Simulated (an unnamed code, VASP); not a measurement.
# H23C11 (amorphous polyisobutylene at 460 K) in two plane-wave programs, part 2 of 2

One calculation is typed for both programs; each brings its own data sets. How far apart do they land? Of the first pair: The structure shown is the start of the unnamed-code relaxation below; VASP solves that cell, so the two are compared at the walk's first step.

VASP 6.6.1 and the unnamed code.

So far. Step 3 (VASP: single point, LDA, start cell, pair 1): The run ends at a pressure of 1.30 GPa, with forces up to 4.9 eV/Å.

## (4) Side by side

Known differences besides the potentials themselves: the two LDA forms differ slightly; fixed occupations in the unnamed code, narrow Gaussian smearing in VASP; the cutoff is 420 eV in the unnamed code and 520 eV in VASP (PREC = Accurate, projectors in real space); VASP's log shows a relativistic correction to its local exchange, the unnamed code's none. Total energies have different zeros and are not compared.

Forces on 10 of the 136 atoms, those with the largest forces and the largest differences (eV/Å; atoms numbered as in POSCAR):

| atom | unnamed code x, y, z | VASP x, y, z |
| --- | --- | --- |
| C4 | 2.115, 0.745, 2.285 | 2.095, 0.745, 2.281 |
| C12 | -3.373, 1.041, 0.423 | -3.365, 1.043, 0.411 |
| C14 | -1.468, -2.981, -0.118 | -1.467, -2.971, -0.133 |
| C20 | 2.007, 1.431, -1.029 | 2.005, 1.434, -1.031 |
| C23 | -3.845, 1.132, 2.936 | -3.817, 1.132, 2.910 |
| H64 | -0.193, 0.360, 0.527 | -0.169, 0.363, 0.575 |
| H65 | 0.290, -0.193, -0.875 | 0.329, -0.222, -0.895 |
| H93 | 2.769, -0.011, -0.693 | 2.798, -0.014, -0.698 |
| H123 | -3.043, -0.460, -0.466 | -3.081, -0.460, -0.477 |
| H127 | -0.140, 0.076, -0.238 | -0.128, 0.032, -0.263 |

The forces differ by 24 meV/Å r.m.s., which is 2.6 % of the r.m.s. force of 0.904 eV/Å (both taken over all components).

## (5) the unnamed code: relaxation, LDA

This run makes the geometry at which the two programs are then compared. The cell compared in this pair holds 1077.26 Å³, against 1284.63 Å³ for the pair before.

The structure compared here is the end of the unnamed-code relaxation.

This is the run of step 2 again, met here at its other cell.

## (6) VASP: single point, LDA, relaxed cell, pair 2

The same cell, functional (in two slightly different forms) and mesh now go to VASP, with its own data sets.

File INCAR:

```
SYSTEM = H23C11
PREC = Accurate
ENCUT = 600
EDIFF = 1E-06
NELM = 120
ISMEAR = 0
SIGMA = 0.01
LREAL = Auto
ALGO = Normal
GGA = CA
NBANDS = 229
LORBIT = 11
LWAVE = .FALSE.
LCHARG = .FALSE.
ISIF = 2
LASPH = .TRUE.
GGA_COMPAT = .FALSE.
EFERMI = MIDGAP
```

File POSCAR:

```
H23C11
1.0
   10.2349560000     -0.2896380000     -0.3018490000
   -0.2896380000     10.3035180000      0.0697820000
   -0.3018490000      0.0697820000     10.2326690000
C H
44 92
Direct
    0.7847600000      0.6601900000      0.9645800000
    0.9150900000      0.7360500000      0.9744100000
    0.9895100000      0.7338700000      0.1084000000
    0.9035000000      0.7874500000      0.2088200000
    0.1104600000      0.8248200000      0.1034400000
    0.0203400000      0.5972300000      0.1570500000
    0.1175300000      0.5108700000      0.0973800000
    0.0894300000      0.4908200000      0.9513300000
    0.2584400000      0.5656700000      0.1155100000
    0.1182700000      0.3801600000      0.1727200000
    0.9952500000      0.2926800000      0.1974500000
    0.9064500000      0.2781600000      0.0740100000
    0.0450500000      0.1589200000      0.2300100000
    0.9319500000      0.3420000000      0.3194000000
    0.7895100000      0.3082800000      0.3487100000
    0.6949300000      0.3676400000      0.2474400000
    0.7566800000      0.1629200000      0.3537100000
    0.7586400000      0.3721500000      0.4775400000
    0.8427800000      0.3676300000      0.6060700000
    0.9630900000      0.4615200000      0.6072200000
    0.8841100000      0.2328800000      0.6431400000
    0.7568800000      0.4109300000      0.7116500000
    0.6132900000      0.9446100000      0.9766500000
    0.5909700000      0.0879500000      0.9728000000
    0.4480300000      0.1252300000      0.9608000000
    0.4499100000      0.2717300000      0.9718400000
    0.3791800000      0.0649400000      0.0763900000
    0.3892300000      0.0732800000      0.8290400000
    0.2595900000      0.1156800000      0.7653500000
    0.1511300000      0.1027000000      0.8604500000
[... 100 atom lines left out ...]
    0.7961600000      0.7267800000      0.6464600000
    0.7667800000      0.6589600000      0.4871300000
    0.8428800000      0.8179000000      0.5054000000
    0.6702100000      0.9195100000      0.7093200000
    0.5628700000      0.9940800000      0.5911700000
    0.7327200000      0.9939900000      0.5660300000
```

File KPOINTS:

```
Automatic mesh
0
Gamma
1 1 1
0 0 0
```

Potentials, in the order of the species: C and H (LDA family, release 64).

The run is started by

```bash
$ export OMP_NUM_THREADS=3
$ mpirun -np 1 vasp_gam
```

Numbers of over 12 decimals in the logs are rounded to 6 here.

Log:

```text
[... set-up lines as in an earlier step ...]
 entering main loop
       N       E                     dE             d eps       ncg     rms          rms(c)
DAV:   1     0.154593341210E+04    0.15459E+04   -0.14546E+05   466   0.121E+03
DAV:   2    -0.660650917236E+03   -0.22066E+04   -0.20583E+04   583   0.256E+02
DAV:   3    -0.863178908542E+03   -0.20253E+03   -0.20072E+03   588   0.766E+01
DAV:   4    -0.868327463237E+03   -0.51486E+01   -0.51353E+01   612   0.140E+01
[...]
DAV:  16    -0.783499354849E+03   -0.10036E-04   -0.20471E-05   564   0.162E-02    0.103E-02
DAV:  17    -0.783499356121E+03   -0.12714E-05   -0.21617E-05   604   0.126E-02    0.475E-03
DAV:  18    -0.783499356899E+03   -0.77765E-06   -0.66428E-06   548   0.555E-03
   1 F= -.78349936E+03 E0= -.78349936E+03  d E =0.000000E+00
```

Hardware: 1 × NVIDIA H100 80GB HBM3 (shared with other runs) with 1 MPI rank × 3 threads of AMD EPYC 7R13 (Zen 3), shared host.

OUTCAR, selected parts (step 6):

```text
  FREE ENERGIE OF THE ION-ELECTRON SYSTEM (eV)
  ---------------------------------------------------
  free  energy   TOTEN  =      -783.4993568985 eV

  energy  without entropy=     -783.4993568985  energy(sigma->0) =     -783.49935690
```

The run ends at a pressure of 0.13 GPa, with forces up to 0.050 eV/Å.

## (7) Comparison

What differs besides the data sets and the points named for the pairs above, as far as they apply: the cutoff is 420 eV in the unnamed code and 600 eV in VASP (PREC = Accurate, projectors in real space). Total energies have different zeros and are not compared.

Both answers:

```csv
quantity,unnamed code,VASP,difference
pressure (GPa),-0.01,0.13,-0.14
gap on the k mesh (eV),5.144,5.143,+0.001
```

Forces on 8 of the 136 atoms, those with the largest forces and the largest differences (eV/Å; atoms numbered as in POSCAR):

```csv
atom,"unnamed code x, y, z","VASP x, y, z"
H62,"-0.002, 0.002, 0.001","0.030, -0.031, -0.014"
H65,"-0.001, 0.001, -0.002","0.031, -0.027, -0.026"
H68,"-0.001, 0.000, -0.005","0.024, -0.013, -0.040"
H100,"0.001, -0.001, 0.003","0.022, 0.007, 0.041"
H102,"-0.002, 0.001, -0.001","0.032, 0.006, -0.034"
H111,"-0.002, -0.004, -0.004","-0.043, 0.012, -0.017"
H114,"-0.004, 0.000, 0.000","-0.012, -0.045, -0.008"
H116,"-0.001, -0.005, -0.002","-0.011, -0.047, -0.009"
```

The forces differ by 21 meV/Å r.m.s., where the r.m.s. force is 0.005 eV/Å in the unnamed code and 0.020 eV/Å in VASP: the atoms lie near their places of rest in the unnamed code, so a percentage would say little (all taken over all components). A gap on the mesh is an upper bound, since the band edges may lie between its points.

## (8) Outcome

| Quantity | Value |
| --- | --- |
| r.m.s. force difference (single point, LDA, start cell, pair 1) | 2.6 % of the r.m.s. force |
| r.m.s. force difference (single point, LDA, relaxed cell, pair 2) | 21 meV/Å |

In words: The r.m.s. force difference is 21 meV/Å (single point, LDA, relaxed cell, pair 2), beyond the 12 meV/Å picked in this series as the mark of a large difference. What causes the difference of the single point, LDA, relaxed cell, pair 2 pair stays open here. Such differences can come from data sets, numerical settings and the points named under the comparisons, not from the functional's error against experiment.

[Lines on the potential files, build, host, timing and source positions are cut from VASP's logs without a mark.]

[Logs are printed without paths, hosts, clocks, repeated set-up lines and the standing remarks that a program may print on its own settings, such as how far it seeks lower states.]

[Hosts, paths, dates, database ids (printed as entryN), source tags and the programs' standing remarks are cut or masked in the printed files.]

[VASP runs that did not converge can be left out without a line of their own.]
